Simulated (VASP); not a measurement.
All values below come from optB88-vdW, VASP's PBE PAW potentials (set 64) (plane waves; VASP 6.6.1).

The input files of a VASP run:

### KPOINTS
```
Automatic mesh
0
G
5 5 5
0 0 0
```

POSCAR:
```
KMgF3
1.0
  3.9900000000   0.0000000000   0.0000000000
  0.0000000000   3.9900000000   0.0000000000
  0.0000000000   0.0000000000   3.9900000000
K Mg F
1 1 3
Cart
  0.0000000000   0.0000000000   0.0000000000
  1.9950000000   1.9950000000   1.9950000000
  1.9950000000   0.0000000000   1.9950000000
  0.0000000000   1.9950000000   1.9950000000
  1.9950000000   1.9950000000   0.0000000000
```

### INCAR
```
SYSTEM = KMgF3
PREC = Accurate; ENCUT = 520; LREAL = .FALSE.
LASPH = .TRUE.
EDIFF = 1E-6; NELM = 100; ALGO = Normal
ISMEAR = 0; SIGMA = 0.05
GGA = BO; LUSE_VDW = .TRUE.; AGGAC = 0.0
PARAM1 = 0.1833333333; PARAM2 = 0.22
IBRION = 2; NSW = 60; ISIF = 3
EDIFFG = -0.02
LWAVE = .FALSE.; LCHARG = .FALSE.
```

POTCAR, in this order: K_sv Mg F (PBE.64 set). Program: vasp_std.

Q: Estimate the energy per atom (σ→0), volume per atom.

A: 
```yaml
energy per atom (σ→0): -3.172 eV/atom
volume_per_atom: 12.76 Å³/atom
```

File OSZICAR:
```
...
DAV:   1    -0.158669729911E+02   -0.68989E-02   -0.12928E-01   436   0.339E+00    0.639E-01
DAV:   2    -0.158608304909E+02    0.61425E-02   -0.29211E-02   432   0.135E+00    0.118E-01
DAV:   3    -0.158605135538E+02    0.31694E-03   -0.58788E-04   588   0.210E-01    0.766E-02
DAV:   4    -0.158604493121E+02    0.64242E-04   -0.20769E-04   688   0.867E-02    0.630E-02
DAV:   5    -0.158604519350E+02   -0.26229E-05   -0.26755E-05   636   0.348E-02    0.986E-03
DAV:   6    -0.158604504365E+02    0.14985E-05   -0.92315E-06   580   0.243E-02    0.467E-03
DAV:   7    -0.158604501562E+02    0.28028E-06   -0.75441E-07   364   0.510E-03
   2 F= -.15860450E+02 E0= -.15860450E+02  d E =-.375918E-03
```

The compound is KMgF3 in the cubic perovskite structure. This run relaxes it. Symmetry was kept, so distortions that lower it aren't found. The start is an ideal cubic cell with a = 3.99 Å.
